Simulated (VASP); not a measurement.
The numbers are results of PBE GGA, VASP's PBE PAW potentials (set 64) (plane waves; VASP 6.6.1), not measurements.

Input for VASP

**KPOINTS**
```
Automatic mesh
0
Gamma
5 3 1
0 0 0
```

### POSCAR
```
BaF2(110) slab
1.0
  4.4466162981   0.0000000000   0.0000000000
  0.0000000000   6.2884651376   0.0000000000
  0.0000000000   0.0000000000  33.0004937510
Ba F
8 16
Cartesian
  0.0000000000   0.0000000000   8.8436146531
  2.2233081491   3.1442325688  10.8371509513
  0.0000000000   0.0000000000  13.1865795892
  2.2233081491   3.1442325688  15.3612518058
  0.0000000000   0.0000000000  17.6392419452
  2.2233081491   3.1442325688  19.8139141618
  0.0000000000   0.0000000000  22.1633427997
  2.2233081491   3.1442325688  24.1568790979
  2.2233081491   1.4621505517   8.7502223087
  0.0000000000   1.5644485702  10.9272527274
  0.0000000000   4.7240165674  10.9272527274
  2.2233081491   4.8263145859   8.7502223087
  2.2233081491   1.5772684748  13.1411934756
  0.0000000000   1.5713837744  15.3928029443
  0.0000000000   4.7170813632  15.3928029443
  2.2233081491   4.7111966628  13.1411934756
  2.2233081491   1.5728487944  17.6076908067
  0.0000000000   1.5669640940  19.8593002754
  0.0000000000   4.7215010436  19.8593002754
  2.2233081491   4.7156163432  17.6076908067
  2.2233081491   1.5797839986  22.0732410236
  0.0000000000   1.6820820171  24.2502714423
  0.0000000000   4.6063831205  24.2502714423
  2.2233081491   4.7086811390  22.0732410236
```

### INCAR
```
# general
SYSTEM =BaF2(110) slab
PREC   =Normal
ENCUT  =450
LREAL  =Auto
LASPH  =.True.

# electronic loop
EDIFF  =1E-5
NELM   =100
NELMIN =4
ALGO   =Normal
LMAXMIX=4

# smearing
ISMEAR =0
SIGMA  =0.05

# functional
GGA    =PE

# ions
IBRION =2
NSW    =120
ISIF   =2
EDIFFG =-0.03

# output
LWAVE  =.True.
LCHARG =.False.

# other
LDIPOL =.True.
IDIPOL =3
DIPOL  =0.5 0.5 0.5
```

POTCAR, in this order: Ba_sv F (PBE.64 set). Program: vasp_std.

Output of the run:

**OUTCAR**
```
 ion  position               nearest neighbor table
   1  0.000  0.000  0.268-  10 2.61  11 2.61   9 2.66  12 2.66   9 2.66  12 2.66   2 4.34   2 4.34
                             2 4.34   2 4.34   3 4.34
   2  0.500  0.500  0.328-   9 2.68  12 2.68  11 2.73  10 2.73  10 2.73  11 2.73  13 2.79  16 2.79
                             1 4.34   1 4.34   1 4.34   1 4.34   3 4.51   3 4.51   3 4.51   3 4.51
   3  0.000  0.000  0.400-  14 2.71  15 2.71  13 2.73  16 2.73  13 2.73  16 2.73  10 2.75  11 2.75
                             1 4.34   4 4.42   4 4.42   4 4.42   4 4.42   5 4.45   2 4.51   2 4.51
   4  0.500  0.500  0.465-  13 2.72  16 2.72  15 2.72  14 2.72  14 2.72  15 2.72  17 2.74  20 2.74
                             3 4.42   3 4.42   3 4.42   3 4.42   6 4.45   5 4.47   5 4.47   5 4.47
   5  0.000  0.000  0.535-  18 2.72  19 2.72  17 2.72  20 2.72  17 2.72  20 2.72  14 2.74  15 2.74
                             6 4.42   6 4.42   6 4.42   6 4.42   3 4.45   4 4.47   4 4.47   4 4.47
   6  0.500  0.500  0.600-  17 2.71  20 2.71  19 2.73  18 2.73  18 2.73  19 2.73  21 2.75  24 2.75
                             8 4.34   5 4.42   5 4.42   5 4.42   5 4.42   4 4.45   7 4.51   7 4.51
   7  0.000  0.000  0.672-  22 2.68  23 2.68  21 2.73  24 2.73  21 2.73  24 2.73  18 2.79  19 2.79
                             8 4.34   8 4.34   8 4.34   8 4.34   6 4.51   6 4.51   6 4.51   6 4.51
   8  0.500  0.500  0.732-  21 2.61  24 2.61  23 2.66  22 2.66  22 2.66  23 2.66   7 4.34   7 4.34
                             7 4.34   7 4.34   6 4.34
   9  0.500  0.233  0.265-   1 2.66   1 2.66   2 2.68
  10  0.000  0.249  0.331-   1 2.61   2 2.73   2 2.73   3 2.75
  11  0.000  0.751  0.331-   1 2.61   2 2.73   2 2.73   3 2.75
  12  0.500  0.767  0.265-   1 2.66   1 2.66   2 2.68
  13  0.500  0.251  0.398-   4 2.72   3 2.73   3 2.73   2 2.79
  14  0.000  0.250  0.466-   3 2.71   4 2.72   4 2.72   5 2.74
  15  0.000  0.750  0.466-   3 2.71   4 2.72   4 2.72   5 2.74
  16  0.500  0.749  0.398-   4 2.72   3 2.73   3 2.73   2 2.79
  17  0.500  0.250  0.534-   6 2.71   5 2.72   5 2.72   4 2.74
  18  0.000  0.249  0.602-   5 2.72   6 2.73   6 2.73   7 2.79
  19  0.000  0.751  0.602-   5 2.72   6 2.73   6 2.73   7 2.79
  20  0.500  0.750  0.534-   6 2.71   5 2.72   5 2.72   4 2.74
  21  0.500  0.251  0.669-   8 2.61   7 2.73   7 2.73   6 2.75
  22  0.000  0.267  0.735-   8 2.66   8 2.66   7 2.68
  23  0.000  0.733  0.735-   8 2.66   8 2.66   7 2.68
  24  0.500  0.749  0.669-   8 2.61   7 2.73   7 2.73   6 2.75
  LATTYP: Found a simple orthorhombic cell.
 ALAT       =     4.4466162981
 B/A-ratio  =     1.4142135764
 C/A-ratio  =     7.4214844589
 Subroutine PRICEL returns:
 Original cell was already a primitive cell.
 Subroutine GETGRP returns: Found  8 space group operations
...
```

File OSZICAR:
```
       N       E                     dE             d eps       ncg     rms          rms(c)
DAV:   1     0.192418124030E+04    0.19242E+04   -0.83835E+04  1460   0.127E+03
DAV:   2     0.845909870501E+02   -0.18396E+04   -0.17854E+04  1861   0.343E+02
DAV:   3    -0.143116987362E+03   -0.22771E+03   -0.22672E+03  1618   0.130E+02
DAV:   4    -0.151794370932E+03   -0.86774E+01   -0.86659E+01  1880   0.247E+01
DAV:   5    -0.152070913886E+03   -0.27654E+00   -0.27650E+00  2096   0.417E+00    0.241E+01
DAV:   6    -0.136057549538E+03    0.16013E+02   -0.76255E+01  1664   0.275E+01    0.117E+01
DAV:   7    -0.136025209354E+03    0.32340E-01   -0.57301E+00  1824   0.694E+00    0.687E+00
DAV:   8    -0.135755348286E+03    0.26986E+00   -0.97398E-01  1568   0.389E+00    0.197E+00
DAV:   9    -0.135675485252E+03    0.79863E-01   -0.32449E-01  1608   0.163E+00    0.566E-01
DAV:  10    -0.135657706689E+03    0.17779E-01   -0.48006E-02  1896   0.660E-01    0.314E-01
DAV:  11    -0.135631629904E+03    0.26077E-01   -0.26803E-02  1592   0.566E-01    0.181E-01
DAV:  12    -0.135628335055E+03    0.32948E-02   -0.10869E-02  1656   0.326E-01    0.103E-01
DAV:  13    -0.135629439889E+03   -0.11048E-02   -0.39919E-03  1640   0.216E-01    0.595E-02
DAV:  14    -0.135631371322E+03   -0.19314E-02   -0.10194E-03  1728   0.117E-01    0.450E-02
DAV:  15    -0.135632991998E+03   -0.16207E-02   -0.14538E-04  1600   0.457E-02    0.285E-02
DAV:  16    -0.135635436274E+03   -0.24443E-02   -0.34054E-04  1456   0.667E-02    0.198E-02
DAV:  17    -0.135635970657E+03   -0.53438E-03   -0.79274E-05  1392   0.304E-02    0.134E-02
DAV:  18    -0.135636373635E+03   -0.40298E-03   -0.53725E-05  1240   0.231E-02    0.895E-03
DAV:  19    -0.135636589381E+03   -0.21575E-03   -0.20411E-05  1048   0.139E-02    0.717E-03
DAV:  20    -0.135636691012E+03   -0.10163E-03   -0.25520E-05  1216   0.199E-02    0.603E-03
DAV:  21    -0.135636748012E+03   -0.56999E-04   -0.72866E-06   984   0.107E-02    0.254E-03
DAV:  22    -0.135636774532E+03   -0.26520E-04   -0.28279E-06   992   0.535E-03    0.200E-03
DAV:  23    -0.135636819506E+03   -0.44974E-04   -0.19679E-06   928   0.460E-03    0.129E-03
DAV:  24    -0.135636832994E+03   -0.13488E-04   -0.75962E-07   952   0.279E-03    0.127E-03
DAV:  25    -0.135636842488E+03   -0.94940E-05   -0.73479E-07   896   0.359E-03
   1 F= -.13563684E+03 E0= -.13563684E+03  d E =-.135637E+03
       N       E                     dE             d eps       ncg     rms          rms(c)
DAV:   1    -0.135637077726E+03   -0.24473E-03   -0.11346E-01  1512   0.116E+00    0.484E-02
DAV:   2    -0.135637302823E+03   -0.22510E-03   -0.24766E-03  1496   0.163E-01    0.228E-02
DAV:   3    -0.135637297380E+03    0.54427E-05   -0.58931E-05  1560   0.241E-02    0.135E-02
DAV:   4    -0.135637289629E+03    0.77514E-05   -0.14038E-05  1000   0.235E-02
   2 F= -.13563729E+03 E0= -.13563729E+03  d E =-.447141E-03
```

OUTCAR:
```
------------------------ aborting loop because EDIFF is reached ----------------------------------------
  FORCE on cell =-STRESS in cart. coord.  units (eV):
  Direction    XX          YY          ZZ          XY          YZ          ZX
  --------------------------------------------------------------------------------------
  Total       -7.7915844     -4.4485883     -5.8223267      0.0000000      0.0000000      0.0000000
  in kB      -13.5282497     -7.7239249    -10.1090979      0.0000000      0.0000000      0.0000000
  external PRESSURE =     -10.4537575 kB  Pullay stress =       0.0000000 kB
  volume of cell :      922.77
      direct lattice vectors                 reciprocal lattice vectors
     4.446616298  0.000000000  0.000000000     0.224890104  0.000000000  0.000000000
     0.000000000  6.288465138  0.000000000     0.000000000  0.159021316  0.000000000
     0.000000000  0.000000000 33.000493751     0.000000000  0.000000000  0.030302577
 POSITION                                       TOTAL-FORCE (eV/Angst)
 -----------------------------------------------------------------------------------
      4.44662      0.00000      8.84500         0.000000      0.000000      0.027817
      2.22331      3.14423     10.83694         0.000000      0.000000      0.008743
      4.44662      0.00000     13.18494         0.000000      0.000000     -0.019639
      2.22331      3.14423     15.36245         0.000000      0.000000      0.017787
      4.44662      0.00000     17.63804         0.000000      0.000000     -0.017787
      2.22331      3.14423     19.81555         0.000000      0.000000      0.019639
      4.44662      0.00000     22.16356         0.000000      0.000000     -0.008743
      2.22331      3.14423     24.15549         0.000000      0.000000     -0.027817
      2.22331      1.46262      8.75079         0.000000      0.008908      0.011452
      4.44662      1.56386     10.92836         0.000000     -0.007671      0.018095
      4.44662      4.72460     10.92836         0.000000      0.007671      0.018095
      2.22331      4.82585      8.75079         0.000000     -0.008908      0.011452
      2.22331      1.57649     13.14114         0.000000     -0.010758     -0.001736
      4.44662      1.57095     15.39238         0.000000     -0.006427     -0.007386
      4.44662      4.71751     15.39238         0.000000      0.006427     -0.007386
      2.22331      4.71198     13.14114         0.000000      0.010758     -0.001736
      2.22331      1.57328     17.60812         0.000000      0.006427      0.007386
      4.44662      1.56775     19.85935         0.000000      0.010758      0.001736
      4.44662      4.72072     19.85935         0.000000     -0.010758      0.001736
      2.22331      4.71519     17.60812         0.000000     -0.006427      0.007386
      2.22331      1.58037     22.07213         0.000000      0.007671     -0.018095
      4.44662      1.68161     24.24970         0.000000     -0.008908     -0.011452
      4.44662      4.60685     24.24970         0.000000      0.008908     -0.011452
      2.22331      4.70810     22.07213         0.000000     -0.007671     -0.018095
 -----------------------------------------------------------------------------------
    total drift:                                0.000000      0.000000      0.000000
  FREE ENERGIE OF THE ION-ELECTRON SYSTEM (eV)
  ---------------------------------------------------
  free  energy   TOTEN  =      -135.6372896289 eV

  energy  without entropy=     -135.6372896289  energy(sigma->0) =     -135.63728963

 reached required accuracy - stopping structural energy minimisation
```
(Selected blocks of OUTCAR.)

CONTCAR:
```
BaF2(110) slab
   1.00000000000000
     4.4466162981000004    0.0000000000000000    0.0000000000000000
     0.0000000000000000    6.2884651376000003    0.0000000000000000
     0.0000000000000000    0.0000000000000000   33.0004937510000005
  Ba              F
     8    16
Direct
     1.0000000000000000    0.0000000000000000    0.2680263442406486
     0.5000000000000000    0.5000000000000000    0.3283871057046623
     1.0000000000000000    0.0000000000000000    0.3995377920493766
     0.5000000000000000    0.5000000000000000    0.4655218243283887
     1.0000000000000000    0.0000000000000000    0.5344781756716113
     0.5000000000000000    0.5000000000000000    0.6004622079506234
     1.0000000000000000    0.0000000000000000    0.6716128942953378
     0.5000000000000000    0.5000000000000000    0.7319736557593514
     0.5000000000000000    0.2325877749133370    0.2651714874745165
     1.0000000000000000    0.2486877359115322    0.3311575250934820
     1.0000000000000000    0.7513122640884677    0.3311575250934820
     0.5000000000000000    0.7674122250866631    0.2651714874745165
     0.5000000000000000    0.2506947828629986    0.3982104768616805
     1.0000000000000000    0.2498150064350758    0.4664287222291200
     1.0000000000000000    0.7501849935649242    0.4664287222291200
     0.5000000000000000    0.7493052171370014    0.3982104768616805
     0.5000000000000000    0.2501849935649242    0.5335712777708800
     1.0000000000000000    0.2493052171370014    0.6017895231383195
     1.0000000000000000    0.7506947828629986    0.6017895231383195
     0.5000000000000000    0.7498150064350758    0.5335712777708800
     0.5000000000000000    0.2513122640884677    0.6688424749065180
     1.0000000000000000    0.2674122250866630    0.7348285125254835
     1.0000000000000000    0.7325877749133369    0.7348285125254835
     0.5000000000000000    0.7486877359115323    0.6688424749065180
```

At this cut-off the stress carries a Pulay error, which pulls relaxed volumes low.

The cell is a thin slab with vacuum, built from BaF2 (fluorite): (110) face.
